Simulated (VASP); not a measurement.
Given:

```yaml
crystal:
  lattice:
    - [0.00000, 2.32365, 2.32365]
    - [2.32365, 0.00000, 2.32365]
    - [2.32365, 2.32365, 0.00000]
  atoms:
    - { symbol: Hf, position: [0.00000, 0.00000, 0.00000] }
    - { symbol: C, position: [0.50000, 0.50000, 0.50000] }
```

Method: PBE GGA, VASP's PBE PAW potentials (set 64) (plane waves; VASP). Settings: 600 eV cut-off, 12×12×12 Γ-centred mesh, first-order Methfessel-Paxton smearing of 0.10 eV, potentials Hf_pv C.

Unless said otherwise, spin-orbit coupling is left out, though it shifts the bands of the heavy elements here.

Each row applies one change to this cell, which was relaxed at other settings and keeps the small stress of the first row; at a fixed cut-off the stress holds a Pulay part, so it need not integrate to ΔE exactly. Stress is in GPa, positive when the cell is compressed.

| change | ΔE (meV/atom) | σxx | σyy | σzz | largest shear component, with its sign (GPa) | largest force (eV/Å) |
|---|---|---|---|---|---|---|
| none | 0.0 | -0.08 | -0.08 | -0.08 | 0.00 | 0.000 |
| biaxial strain of -0.5 % in the yz plane | 1.2 | 0.98 | 3.09 | 3.09 | 0.00 | 0.000 |
| atom 1 (Hf) moved by -0.200 Å along z | [?] | [?] | [?] | [?] | [?] | [?] |
| atom 1 (Hf) moved by -0.100 Å along x | 18.9 | 2.79 | -0.20 | -0.20 | 0.00 | 0.740 |
| isotropic strain of +2.0 % | 31.7 | -12.73 | -12.73 | -12.73 | 0.00 | 0.000 |
| biaxial strain of -0.5 % in the xz plane | 1.2 | 3.09 | 0.98 | 3.09 | 0.00 | 0.000 |
| uniaxial strain of -2.0 % along y | [?] | [?] | [?] | [?] | [?] | [?] |

What belongs in the gaps?

- atom 1 (Hf) moved by -0.200 Å along z, ΔE (meV/atom): 77.8
- atom 1 (Hf) moved by -0.200 Å along z, σxx: -0.60
- atom 1 (Hf) moved by -0.200 Å along z, σyy: -0.60
- atom 1 (Hf) moved by -0.200 Å along z, σzz: 12.17
- atom 1 (Hf) moved by -0.200 Å along z, largest shear component, with its sign (GPa): 0.00
- atom 1 (Hf) moved by -0.200 Å along z, largest force (eV/Å): 1.732
- uniaxial strain of -2.0 % along y, ΔE (meV/atom): 8.6
- uniaxial strain of -2.0 % along y, σxx: 2.12
- uniaxial strain of -2.0 % along y, σyy: 11.26
- uniaxial strain of -2.0 % along y, σzz: 2.12
- uniaxial strain of -2.0 % along y, largest shear component, with its sign (GPa): 0.00
- uniaxial strain of -2.0 % along y, largest force (eV/Å): 0.000

Failed runs are left out, and for metals the shear rows, which the mesh's noise covers.

The compound is HfC in the rock salt structure.
